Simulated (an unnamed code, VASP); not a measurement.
Two plane-wave programs on Hf3WS2 (an interface model)

```
Hf S W
1.0
     3.18101    0.00000    0.00000
    -1.59051    2.75484    0.00000
     0.00000    0.00000   25.08475
Hf S W
3 2 1
Direct
  0.66667 0.33333 0.27905
  0.33333 0.66667 0.37467
  0.66667 0.33333 0.47635
  0.66667 0.33333 0.58257
  0.66667 0.33333 0.70839
  0.00000 0.00000 0.64645
```

Alike in both runs: functional r2SCAN; k mesh 12 × 12 × 1; occupations methfessel-paxton of order 1, width 0.1 eV; no spin polarisation.

The unnamed code relaxed the structure, and its values are those at the end. VASP's run is a single point on that final structure, the one shown.

|  | VASP | unnamed code |
| --- | --- | --- |
| version | VASP 6.6.1 | unnamed code |
| potentials or method | VASP PAW PBE potentials, release 64 (Hf_pv, S, W_sv) | scalar-relativistic, plane waves, PAW |
| plane-wave cutoff (eV) | 520 | 500 |
| valence electrons in the cell | 56 | 104 |

|  | VASP | unnamed code | unnamed code less VASP |
| --- | --- | --- | --- |
| gap on the k mesh at the Fermi level (eV) | none | none | - |
| rms of the force components (eV/Å) | 0.018 | 0.001 | -0.0171 |

A gap of «none» marks a metal or a gap that the smearing closes. The two sets of potentials don't hold the same shells in valence. The unnamed code warned: «vacuum_density_over_bound».

Caveats: the PAW data sets were made with another functional, which shifts forces and pressure a little (VASP). The runs have no spin-orbit coupling, so splittings on Hf, W are missing.

Cost of the runs:

- unnamed code: 109 s of wall time on 2 threads of an Intel Xeon Platinum 8488C (Sapphire Rapids), started by `dft run input.yaml --threads 2 --pin off --max-ram 5120MiB --backend cpu --events-out ev --progress --plain --runs-dir out`.

Each time is that of a single run on a host shared with other jobs, which can slow it. The unnamed code's time covers its whole relaxation, of 3 steps. The unnamed code was a development build. These times show the scale of the cost.
